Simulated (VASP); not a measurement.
VASP runs on Ni₃Fe (L1_2) share one base input (PBE GGA, plane waves, VASP's PBE PAW potentials (set 64)) and change the settings named in each case.

KPOINTS:
```
Regular mesh
0
Gamma
  8 8 8
0 0 0
```

### POSCAR
```
Ni3Fe
1
    3.5500000000     0.0000000000     0.0000000000
    0.0000000000     3.5500000000     0.0000000000
    0.0000000000     0.0000000000     3.5500000000
Fe Ni
1 3
Direct
  0.0000000000   0.0000000000   0.0000000000
  0.0000000000   0.5000000000   0.5000000000
  0.5000000000   0.0000000000   0.5000000000
  0.5000000000   0.5000000000   0.0000000000
```

**INCAR**
```
SYSTEM = Ni3Fe
PREC = Accurate
ENCUT = 400
EDIFF = 1E-6
NELM = 100
ALGO = Normal
LREAL = .FALSE.
LASPH = .TRUE.
ISMEAR = 1
SIGMA = 0.1
GGA = PE
LMAXMIX = 4
ISPIN = 2
MAGMOM = 3.0 0.7 0.7 0.7
LORBIT = 10
LWAVE = .FALSE.
LCHARG = .FALSE.
ISIF = 2
```

POTCAR, in this order: Fe Ni (PBE.64 set). Program: vasp_std.

```
change                                                                               E(σ→0) (eV/atom)  pressure (GPa)  moment (μB)    −TS (eV)
-----------------------------------------------------------------------------------  ----------------  --------------  -----------  ----------
base run                                                                                      -6.2490           -1.45         4.82     -0.0011
LDAU = .TRUE., LDAUJ = 0 0, LDAUL = 2 2, LDAUTYPE = 2, LDAUU = 1.0 1.0                        -5.5808           -1.95         5.07     -0.0006
LDAU = .TRUE., LDAUJ = 0 0, LDAUL = 2 2, LDAUTYPE = 2, LDAUU = 2.0 2.0                        -4.9389           -2.81         5.10     -0.0014
LDAU = .TRUE., LDAUJ = 0 0, LDAUL = 2 2, LDAUTYPE = 2, LDAUU = 3.0 3.0                        -4.3238           -3.23         5.29     -0.0014
LDAU = .TRUE., LDAUJ = 0 0, LDAUL = 2 2, LDAUTYPE = 2, LDAUU = 4.0 4.0                        -3.7381           -3.50         5.44      0.0002
LDAU = .TRUE., LDAUJ = 0 0, LDAUL = 2 2, LDAUTYPE = 2, LDAUU = 5.0 5.0                        -3.1825           -2.84         5.71      0.0011
LDAU = .TRUE., LDAUJ = 0 0, LDAUL = 2 2, LDAUTYPE = 2, LDAUU = 6.0 6.0                        -2.6625      (withheld)   (withheld)      0.0003
LDAU = .TRUE., LDAUJ = 0 0, LDAUL = 2 2, LDAUTYPE = 2, LDAUU = 8.0 8.0                        -1.7132      (withheld)   (withheld)     -0.0008
LDAU = .TRUE., LDAUJ = 0 0, LDAUL = 2 2, LDAUTYPE = 2, LDAUU = 5.0 5.0, LMAXMIX = 2           -3.1825           -2.98         5.71      0.0011
```

Question: Complete the blanks.

Answer: 
- LDAU = .TRUE., LDAUJ = 0 0, LDAUL = 2 2, LDAUTYPE = 2, LDAUU = 6.0 6.0, pressure (GPa): -1.01
- LDAU = .TRUE., LDAUJ = 0 0, LDAUL = 2 2, LDAUTYPE = 2, LDAUU = 6.0 6.0, moment (μB): 6.09
- LDAU = .TRUE., LDAUJ = 0 0, LDAUL = 2 2, LDAUTYPE = 2, LDAUU = 8.0 8.0, pressure (GPa): -1.28
- LDAU = .TRUE., LDAUJ = 0 0, LDAUL = 2 2, LDAUTYPE = 2, LDAUU = 8.0 8.0, moment (μB): 6.18

Energies of different potentials or functionals have different zeros.

Left out are runs that ran out of time, are held back, or changed the cell or the kind of run, fixed moments of cells without a moment, rows past the twelfth, gaps on odd meshes, pressures of charged cells and columns that move by less than the noise.

The compound is Ni3Fe in the L1_2 structure, an itinerant ferromagnetic metal. The rows with a U show what the setting does; a large U is not a suitable description of such a metal. The cell was not relaxed at this level. The spin order is the one that the start imposed; others were not tried in this run.
